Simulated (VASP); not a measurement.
Method: PBE GGA, VASP's PBE PAW potentials (set 64) (plane waves; VASP).

VASP input:

### INCAR
```
SYSTEM = Cu(210) slab
PREC = Normal; ENCUT = 400; LREAL = .False.
LASPH = .True.
EDIFF = 1E-5; NELM = 100; NELMIN = 4
ALGO = Normal; LMAXMIX = 4
ISMEAR = 1; SIGMA = 0.1
GGA = PE
IBRION = 2; NSW = 120; ISIF = 2
EDIFFG = -0.03
LWAVE = .True.; LCHARG = .False.
DIPOL = 0.5 0.5 0.5
LDIPOL = .True.; IDIPOL = 3
```

### POSCAR
```
Cu(210) slab
1
    4.4476652414     0.0000000000     0.0000000000
    2.9651104963     3.3150938750    -0.0000000000
   -0.0000000000    -0.0000000000    24.8336953304
Cu
12
Direct
  0.3479884961   0.3479884961   0.3250961694
  0.6506192445   0.6506192445   0.3523042337
  0.9521474509   0.9521474509   0.3838368578
  0.2481343378   0.2481343378   0.4186638768
  0.5486674786   0.5486674786   0.4507513536
  0.8499787908   0.8499787908   0.4834924694
  0.1500212092   0.1500212092   0.5165075306
  0.4513325214   0.4513325214   0.5492486464
  0.7518656622   0.7518656622   0.5813361232
  0.0478525491   0.0478525491   0.6161631422
  0.3493807555   0.3493807555   0.6476957663
  0.6520115039   0.6520115039   0.6749038306
```

KPOINTS:
```
Automatic mesh
0
Gamma
8 8 1
0 0 0
```

POTCAR, in this order: Cu (PBE.64 set). Program: vasp_std.

The run wrote:

### OUTCAR
```
 ion  position               nearest neighbor table
   1  0.348  0.348  0.325-   4 2.46   3 2.48   3 2.48   2 2.51   2 2.51   2 2.55
   2  0.651  0.651  0.352-   1 2.51   1 2.51   1 2.55   3 2.55   3 2.55   3 2.57   4 2.58   4 2.58
                             5 2.58
   3  0.952  0.952  0.384-   1 2.48   1 2.48   2 2.55   2 2.55   4 2.55   2 2.57   5 2.58   5 2.58
                             4 2.61   4 2.61   6 2.61
   4  0.248  0.248  0.419-   1 2.46   3 2.55   7 2.56   5 2.56   5 2.56   6 2.56   6 2.56   5 2.57
                             2 2.58   2 2.58   3 2.61   3 2.61
   5  0.549  0.549  0.451-   4 2.56   4 2.56   6 2.56   6 2.56   4 2.57   8 2.57   7 2.58   7 2.58
                             6 2.58   2 2.58   3 2.58   3 2.58
   6  0.850  0.850  0.483-   9 2.56   5 2.56   5 2.56   4 2.56   4 2.56   7 2.57   7 2.57   7 2.57
                             8 2.58   8 2.58   5 2.58   3 2.61
   7  0.150  0.150  0.517-   4 2.56   8 2.56   8 2.56   9 2.56   9 2.56   6 2.57   6 2.57   6 2.57
                             5 2.58   5 2.58   8 2.58  10 2.61
   8  0.451  0.451  0.549-   9 2.56   9 2.56   7 2.56   7 2.56   9 2.57   5 2.57   6 2.58   6 2.58
                             7 2.58  11 2.58  10 2.58  10 2.58
   9  0.752  0.752  0.581-  12 2.46  10 2.55   6 2.56   8 2.56   8 2.56   7 2.56   7 2.56   8 2.57
                            11 2.58  11 2.58  10 2.61  10 2.61
  10  0.048  0.048  0.616-  12 2.48  12 2.48  11 2.55  11 2.55   9 2.55  11 2.57   8 2.58   8 2.58
                             9 2.61   9 2.61   7 2.61
  11  0.349  0.349  0.648-  12 2.51  12 2.51  12 2.55  10 2.55  10 2.55  10 2.57   9 2.58   9 2.58
                             8 2.58
  12  0.652  0.652  0.675-   9 2.46  10 2.48  10 2.48  11 2.51  11 2.51  11 2.55
  LATTYP: Found a base centered orthorhombic cell.
 ALAT       =     3.6315032662
 B/A-ratio  =     2.2360681755
 C/A-ratio  =     6.8384064422
 Subroutine PRICEL returns:
 Original cell was already a primitive cell.
 Subroutine GETGRP returns: Found  4 space group operations
The static configuration has the point symmetry C_2h.
The dynamic configuration has the point symmetry C_2h.
 Subroutine INISYM returns: Found  4 space group operations
 Subroutine IBZKPT returns following result:
 Found     21 irreducible k-points:

 Following reciprocal coordinates:
            Coordinates               Weight
  0.000000  0.000000  0.000000      1.000000
  0.125000  0.000000  0.000000      4.000000
  0.250000  0.000000  0.000000      4.000000
  0.375000  0.000000  0.000000      4.000000
  0.500000  0.000000  0.000000      2.000000
  0.125000  0.125000  0.000000      2.000000
  0.250000  0.125000  0.000000      4.000000
  0.375000  0.125000  0.000000      4.000000
  0.500000  0.125000  0.000000      4.000000
 -0.375000  0.125000  0.000000      4.000000
 -0.250000  0.125000  0.000000      4.000000
 -0.125000  0.125000  0.000000      2.000000
  0.250000  0.250000  0.000000      2.000000
  0.375000  0.250000  0.000000      4.000000
  0.500000  0.250000  0.000000      4.000000
 -0.375000  0.250000  0.000000      4.000000
 -0.250000  0.250000  0.000000      2.000000
  0.375000  0.375000  0.000000      2.000000
  0.500000  0.375000  0.000000      4.000000
 -0.375000  0.375000  0.000000      2.000000
  0.500000  0.500000  0.000000      1.000000
   k-points           NKPTS =     21   k-points in BZ     NKDIM =     21   number of bands    NBANDS=     79
   number of dos      NEDOS =    301   number of ions     NIONS =     12
   total plane-waves  NPLWV =  72576
   dimension x,y,z NGX =    24 NGY =   24 NGZ =  126
   dimension x,y,z NGXF=    48 NGYF=   48 NGZF=  252
   ions per type =              12
   PREC   = normal    normal or accurate (medium, high low for compatibility)
   ISTART =      0    job   : 0-new  1-cont  2-samecut
   ICHARG =      2    charge: 1-file 2-atom 10-const
   ISPIN  =      1    spin polarized calculation?
   LNONCOLLINEAR =      F non collinear calculations
   LSORBIT =      F    spin-orbit coupling
   INIWAV =      1    electr: 0-lowe 1-rand  2-diag
   ENCUT  =  400.0 eV  29.40 Ry    5.42 a.u.   7.25  7.25 40.50*2*pi/ulx,y,z
   NELM   =    100;   NELMIN=  4; NELMDL= -5     # of ELM steps
   EDIFF  = 0.1E-04   stopping-criterion for ELM
...
```

### OSZICAR
```
       N       E                     dE             d eps       ncg     rms          rms(c)
DAV:   1     0.115007398196E+04    0.11501E+04   -0.49207E+04  3318   0.181E+03
DAV:   2     0.882872929353E+02   -0.10618E+04   -0.10307E+04  3318   0.416E+02
DAV:   3    -0.452474791359E+02   -0.13353E+03   -0.12384E+03  3486   0.201E+02
DAV:   4    -0.512321899880E+02   -0.59847E+01   -0.58982E+01  3630   0.578E+01
DAV:   5    -0.513950517813E+02   -0.16286E+00   -0.16257E+00  3930   0.756E+00    0.249E+01
DAV:   6    -0.459691827319E+02    0.54259E+01   -0.11458E+02  3660   0.127E+02    0.133E+01
DAV:   7    -0.418330049541E+02    0.41362E+01   -0.21695E+01  3886   0.818E+01    0.395E+00
DAV:   8    -0.418310948741E+02    0.19101E-02   -0.40124E+00  4025   0.431E+01    0.128E+00
DAV:   9    -0.418835475840E+02   -0.52453E-01   -0.13497E+00  4157   0.162E+01    0.224E+00
DAV:  10    -0.418592409139E+02    0.24307E-01   -0.36031E-01  3667   0.139E+01    0.167E+00
DAV:  11    -0.418151492475E+02    0.44092E-01   -0.31120E-01  3750   0.791E+00    0.463E-01
DAV:  12    -0.418153208900E+02   -0.17164E-03   -0.44749E-02  3892   0.338E+00    0.394E-01
DAV:  13    -0.418120112383E+02    0.33097E-02   -0.11268E-02  3861   0.203E+00    0.150E-01
DAV:  14    -0.418114113772E+02    0.59986E-03   -0.41167E-03  3839   0.820E-01    0.578E-02
DAV:  15    -0.418113556604E+02    0.55717E-04   -0.15545E-03  3816   0.672E-01    0.604E-02
DAV:  16    -0.418113665429E+02   -0.10882E-04   -0.44422E-04  3870   0.435E-01    0.598E-02
DAV:  17    -0.418115039582E+02   -0.13742E-03   -0.10205E-03  3621   0.443E-01    0.561E-02
DAV:  18    -0.418116584905E+02   -0.15453E-03   -0.22487E-04  3704   0.295E-01    0.290E-02
DAV:  19    -0.418117347340E+02   -0.76243E-04   -0.65458E-05  3512   0.148E-01    0.113E-02
DAV:  20    -0.418118943213E+02   -0.15959E-03   -0.10368E-04  3470   0.144E-01    0.183E-02
DAV:  21    -0.418119381352E+02   -0.43814E-04   -0.23875E-05  2217   0.101E-01    0.906E-03
DAV:  22    -0.418119619331E+02   -0.23798E-04   -0.27146E-05  2499   0.646E-02    0.715E-03
DAV:  23    -0.418119775990E+02   -0.15666E-04   -0.93866E-06  2232   0.555E-02    0.278E-03
DAV:  24    -0.418119890438E+02   -0.11445E-04   -0.19990E-06  2162   0.310E-02    0.750E-04
DAV:  25    -0.418120048966E+02   -0.15853E-04   -0.13111E-06  2120   0.127E-02    0.960E-04
DAV:  26    -0.418120072769E+02   -0.23803E-05   -0.51094E-07  2167   0.812E-03
   1 F= -.41812007E+02 E0= -.41812902E+02  d E =-.418120E+02
       N       E                     dE             d eps       ncg     rms          rms(c)
DAV:   1    -0.418121136404E+02   -0.10874E-03   -0.68302E-02  3461   0.983E-01    0.148E-02
DAV:   2    -0.418122245527E+02   -0.11091E-03   -0.11260E-03  5052   0.261E-01    0.172E-02
DAV:   3    -0.418122241530E+02    0.39972E-06   -0.30209E-05  2722   0.118E-01    0.130E-02
DAV:   4    -0.418122234856E+02    0.66742E-06   -0.48659E-06  2017   0.602E-02
   2 F= -.41812223E+02 E0= -.41813133E+02  d E =-.216209E-03
```

File OUTCAR:
```
------------------------ aborting loop because EDIFF is reached ----------------------------------------
  FORCE on cell =-STRESS in cart. coord.  units (eV):
  Direction    XX          YY          ZZ          XY          YZ          ZX
  --------------------------------------------------------------------------------------
  Total       -3.1208767     -2.6429657     -1.0599596     -0.2671606      0.0137316      0.0307050
  in kB      -13.6558243    -11.5646591     -4.6379986     -1.1689977      0.0600847      0.1343540
  external PRESSURE =      -9.9528273 kB  Pullay stress =       0.0000000 kB
  volume of cell :      366.16
      direct lattice vectors                 reciprocal lattice vectors
     4.447665241  0.000000000  0.000000000     0.224837065 -0.201100411  0.000000000
     2.965110496  3.315093875  0.000000000     0.000000000  0.301650583  0.000000000
     0.000000000  0.000000000 24.833695330     0.000000000  0.000000000  0.040267869
 POSITION                                       TOTAL-FORCE (eV/Angst)
 -----------------------------------------------------------------------------------
      2.58024      1.15392      8.07412         0.006738      0.003013      0.011309
      4.82181      2.15638      8.75054        -0.010804     -0.004832      0.020734
      7.05803      3.15645      9.53245        -0.003616     -0.001617      0.008499
      1.83928      0.82255     10.39649         0.001389      0.000621     -0.002904
      4.06771      1.81914     11.19384         0.004216      0.001886      0.004114
      6.30037      2.81761     12.00736        -0.001975     -0.000883      0.005063
      1.11241      0.49748     12.82633         0.001975      0.000883     -0.005063
      3.34506      1.49596     13.63985        -0.004216     -0.001886     -0.004114
      5.57350      2.49254     14.43720        -0.001389     -0.000621      0.002904
      0.35475      0.15865     15.30125         0.003616      0.001617     -0.008499
      2.59097      1.15872     16.08316         0.010804      0.004832     -0.020734
      4.83254      2.16118     16.75957        -0.006738     -0.003013     -0.011309
 -----------------------------------------------------------------------------------
    total drift:                                0.000000     -0.000000     -0.000000
  FREE ENERGIE OF THE ION-ELECTRON SYSTEM (eV)
  ---------------------------------------------------
  free  energy   TOTEN  =       -41.8122234856 eV

  energy  without entropy=      -41.8149528370  energy(sigma->0) =      -41.81313327

 reached required accuracy - stopping structural energy minimisation
```
(Selected blocks of OUTCAR.)

**CONTCAR**
```
Cu(210) slab
   1.00000000000000
     4.4476652414000002    0.0000000000000000    0.0000000000000000
     2.9651104962999999    3.3150938750000001    0.0000000000000000
     0.0000000000000000    0.0000000000000000   24.8336953304000012
  Cu
    12
Direct
     0.3480794971261902    0.3480794971261902    0.3251277277228866
     0.6504725935527313    0.6504725935527313    0.3523654058697473
     0.9521440923819434    0.9521440923819434    0.3838512757793394
     0.2481228542042236    0.2481228542042236    0.4186445986462446
     0.5487437529304251    0.5487437529304251    0.4507522270592073
     0.8499339013074754    0.8499339013074754    0.4835108830735311
     0.1500660986925246    0.1500660986925246    0.5164891169264689
     0.4512562470695749    0.4512562470695749    0.5492477729407927
     0.7518771457957764    0.7518771457957764    0.5813554013537553
     0.0478559076180566    0.0478559076180566    0.6161487242206606
     0.3495274064472687    0.3495274064472687    0.6476345941302598
     0.6519205028738098    0.6519205028738098    0.6748722722771134
```

File OUTCAR:
```
 val. band max:        0.2997989081   @ k =   0.3750   0.0000   0.0000

 cond. band min:       0.3894946850   @ k =   0.2500   0.1250   0.0000


 Fermi energy:         0.3534064971

 k-point     1 :       0.0000    0.0000    0.0000
  band No.  band energies     occupation
      1      -8.5526      2.00000
      2      -7.5475      2.00000
      3      -6.0644      2.00000
      4      -4.5161      2.00000
      5      -4.3132      2.00000
      6      -3.9415      2.00000
      7      -3.8991      2.00000
      8      -3.7383      2.00000
      9      -3.6523      2.00000
     10      -3.5911      2.00000
     11      -3.5688      2.00000
     12      -3.5206      2.00000
     13      -3.4391      2.00000
     14      -3.4339      2.00000
     15      -3.3468      2.00000
     16      -3.3139      2.00000
     17      -3.2029      2.00000
     18      -3.1503      2.00000
     19      -3.1423      2.00000
     20      -3.0644      2.00000
     21      -3.0359      2.00000
     22      -3.0264      2.00000
     23      -2.9633      2.00000
     24      -2.8736      2.00000
     25      -2.7670      2.00000
     26      -2.7599      2.00000
     27      -2.6978      2.00000
     28      -2.6820      2.00000
     29      -2.5741      2.00000
     30      -2.5678      2.00000
     31      -2.5050      2.00000
     32      -2.3975      2.00000
     33      -2.2908      2.00000
     34      -2.2867      2.00000
     35      -2.2590      2.00000
     36      -2.1677      2.00000
     37      -2.0036      2.00000
     38      -1.9957      2.00000
     39      -1.9492      2.00000
     40      -1.9318      2.00000
     41      -1.8947      2.00000
     42      -1.8800      2.00000
     43      -1.8608      2.00000
     44      -1.8603      2.00000
     45      -1.7703      2.00000
     46      -1.7412      2.00000
     47      -1.7226      2.00000
     48      -1.6352      2.00000
     49      -1.5816      2.00000
     50      -1.5435      2.00000
     51      -1.5142      2.00000
...
```

The cell is a thin slab with vacuum, built from Cu (fcc): (210) face.
